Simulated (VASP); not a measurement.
# TiRh (F-43m) in VASP: further runs, part 2 of 2

VASP 6.6.1. The steps go on from the part before.

## (4) Single point, r2SCAN

This run uses another cell than the first one, of 20.41 Å³/atom.

POSCAR

```
TiRh
1.0
    0.0000000000      2.7327247470      2.7327247470
    2.7327247470      0.0000000000      2.7327247470
    2.7327247470      2.7327247470      0.0000000000
Ti Rh
1 1
Direct
    0.0000000000      0.0000000000      0.0000000000
    0.2500000000      0.2500000000      0.2500000000
```

INCAR.step1

```
SYSTEM = TiRh
ALGO = Normal ; EDIFF = 1E-5
ENCUT = 550 ; GGA = PE
GGA_COMPAT = .FALSE. ; ISMEAR = 1
LASPH = .TRUE. ; LCHARG = .FALSE.
LREAL = .FALSE. ; LWAVE = .TRUE.
NBANDS = 20 ; NELM = 120
PREC = Accurate ; SIGMA = 0.1
```

INCAR.step2

```
SYSTEM = TiRh
ALGO = Normal ; EDIFF = 1E-6
ENCUT = 550 ; GGA_COMPAT = .FALSE.
ISIF = 2 ; ISMEAR = 1
ISTART = 1 ; LASPH = .TRUE.
LCHARG = .FALSE. ; LMIXTAU = .TRUE.
LREAL = .FALSE. ; LWAVE = .FALSE.
METAGGA = R2SCAN ; NBANDS = 20
NELM = 120 ; PREC = Accurate
SIGMA = 0.1
```

KPOINTS

```
k-points
0
G
  7 7 7
  0 0 0
```

Potentials or basis: VASP PAW PBE potentials, release 64 (Ti_sv, Rh_pv).

Launch:

```sh
cat potpaw_PBE.64/Ti_sv/POTCAR potpaw_PBE.64/Rh_pv/POTCAR > POTCAR
cp INCAR.step1 INCAR
mpirun -np 1 vasp_std > vasp.out
cp INCAR.step2 INCAR
mpirun -np 1 vasp_std > vasp.out
```

OUTCAR:

```text
SYSTEM = TiRh
   EDIFF = 1E-6
   ENCUT = 550
   ISIF = 2
   ISMEAR = 1
   ISTART = 1
   LASPH = .TRUE.
   LREAL = .FALSE.
   METAGGA = R2SCAN
   NELM = 120
   PREC = Accurate

 ion  position               nearest neighbor table
   1  0.000  0.000  0.000-   2 2.37   2 2.37   2 2.37   2 2.37
   2  0.250  0.250  0.250-   1 2.37   1 2.37   1 2.37   1 2.37

  LATTYP: Found a face centered cubic cell.
 ALAT       =     5.4654494940

  Lattice vectors:

 A1 = (   0.0000000000,   2.7327247470,   2.7327247470)
 A2 = (   2.7327247470,   0.0000000000,   2.7327247470)
 A3 = (   2.7327247470,   2.7327247470,   0.0000000000)

Analysis of symmetry for initial positions (statically):
=====================================================================
 Subroutine PRICEL returns:
 Original cell was already a primitive cell.

 Routine SETGRP: Setting up the symmetry group for a
 face centered cubic supercell.

 Subroutine GETGRP returns: Found 24 space group operations
 (whereof 24 operations were pure point group operations)
 out of a pool of 48 trial point group operations.

The static configuration has the point symmetry T_d .

[... 152 lines left out ...]
  free energy    TOTEN  =       -36.37443151 eV

  energy without entropy =      -36.37327759  energy(sigma->0) =      -36.37404687

 E-fermi :   6.5103     XC(G=0): -11.5296

 val. band max:        6.4795876414   @ k =   0.2857   0.2857   0.0000
 cond. band min:       6.5214443353   @ k =   0.4286   0.2857   0.1429
 fundamental gap:      0.0418566939
 Fermi energy:         6.5103229144

 k-point     1 :       0.0000    0.0000    0.0000
  band No.  band energies     occupation
      1     -52.9289      2.00000
      2     -41.1191      2.00000
      3     -41.1191      2.00000
      4     -41.1191      2.00000
      5     -28.1583      2.00000
      6     -28.1583      2.00000
[... 449 lines left out ...]
     19      10.4397      0.00000
     20      11.0470      0.00000

------------------------ aborting loop because EDIFF is reached ----------------------------------------

  FORCE on cell =-STRESS in cart. coord.  units (eV):
  Direction    XX          YY          ZZ          XY          YZ          ZX
  --------------------------------------------------------------------------------------
  -------------------------------------------------------------------------------------
  Total        1.4532087      1.4532087      1.4532087      0.0000000     -0.0000000      0.0000000
  in kB       57.0454375     57.0454375     57.0454375      0.0000000     -0.0000000      0.0000000
  external PRESSURE =      57.0454375 kB  Pullay stress =       0.0000000 kB

 VOLUME and BASIS-vectors are now :
 -----------------------------------------------------------------------------
  energy-cutoff  :      550.00
  volume of cell :       40.81
      direct lattice vectors                 reciprocal lattice vectors
     0.000000000  2.732724747  2.732724747    -0.182967568  0.182967568  0.182967568
     2.732724747  0.000000000  2.732724747     0.182967568 -0.182967568  0.182967568
     2.732724747  2.732724747  0.000000000     0.182967568  0.182967568 -0.182967568

 POSITION                                       TOTAL-FORCE (eV/Angst)
 -----------------------------------------------------------------------------------
      0.00000      0.00000      0.00000         0.000000     -0.000000     -0.000000
      1.36636      1.36636      1.36636        -0.000000      0.000000      0.000000
 -----------------------------------------------------------------------------------
    total drift:                               -0.000000     -0.000000     -0.000000

  FREE ENERGIE OF THE ION-ELECTRON SYSTEM (eV)
  ---------------------------------------------------
  free  energy   TOTEN  =       -36.3744315073 eV

  energy  without entropy=      -36.3732775941  energy(sigma->0) =      -36.37404687
```

OUTCAR.step1:

```text
SYSTEM = TiRh
   EDIFF = 1E-5
   ENCUT = 550
   GGA = PE
   ISMEAR = 1
   LASPH = .TRUE.
   LREAL = .FALSE.
[... 674 lines left out ...]
      0.00000      0.00000      0.00000         0.000000      0.000000      0.000000
      1.36636      1.36636      1.36636        -0.000000     -0.000000     -0.000000
 -----------------------------------------------------------------------------------
    total drift:                               -0.000000     -0.000000     -0.000000

  FREE ENERGIE OF THE ION-ELECTRON SYSTEM (eV)
  ---------------------------------------------------
  free  energy   TOTEN  =       -14.2920905000 eV

  energy  without entropy=      -14.2901302705  energy(sigma->0) =      -14.29143709
```

Run time: 41 s. Hardware: 1 thread of Intel Xeon 6975P-C (Granite Rapids), shared host; peak memory 0.17 GiB.

What came out:

```yaml
Free_energy: -36.3744 eV
Pressure: 5.7 GPa
Band_gap_on_the_k_mesh: zero (an odd number of electrons rules out a gap without spin polarisation)
```

Caveat: the cell stands under pressure; the PAW data sets were made with another functional, which shifts forces and pressure a little.

## (5) The runs side by side

| cell | gap on the mesh (eV) | pressure (GPa) |
| --- | --- | --- |
| a = 3.738 Å, angles 60.0°, 2 atoms | none | 21.1 |
| a = 3.816 Å, angles 60.0°, 2 atoms | none | 10.8 |
| a = 3.865 Å, angles 60.0°, 2 atoms | none | 5.7 |

Alike in all rows: task single point; level r2SCAN; potentials or basis VASP PAW PBE potentials, release 64 (Ti_sv, Rh_pv); no spin polarisation; k mesh 7 × 7 × 7; cutoff (eV) 550; smearing methfessel-paxton 0.1 eV.

Caveats: the cell stands under pressure; the PAW data sets were made with another functional, which shifts forces and pressure a little.

Total energies depend on the potentials used, so only differences within one code and one set of settings carry meaning.

The gap in the log of VASP goes by the Fermi energy; the results here count the filled bands.